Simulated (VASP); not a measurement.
OSZICAR of a VASP run on Sn:

**OSZICAR**
```
       N       E                     dE             d eps       ncg     rms          rms(c)
DAV:   1    -0.291784258616E+02   -0.29178E+02   -0.41944E-05  1046   0.222E-01    0.123E-02
DAV:   2    -0.291784035896E+02    0.22272E-04   -0.54988E-05   983   0.319E-01    0.829E-03
DAV:   3    -0.291783961025E+02    0.74872E-05   -0.67105E-06   823   0.119E-01    0.153E-03
DAV:   4    -0.291783963858E+02   -0.28328E-06   -0.36932E-06   978   0.182E-02
   1 F= -.29178396E+02 E0= -.29177889E+02  d E =-.152231E-02
```

### Question
Which electronic solver shows in the log?

### Answer
It is blocked Davidson (ALGO = Normal, or the opening steps of other solvers). The INCAR had ALGO = Normal.

### Question
Can the final energy be trusted as converged?

### Answer
The calculation finished and met its thresholds. It stopped with EDIFF = 1E-6, NELM = 100 (PBE GGA, plane waves, VASP's PBE PAW potentials (set 64)).

The cell is a thin slab with vacuum, built from Sn (diamond, grey tin, stable below 13 °C): (111) face.
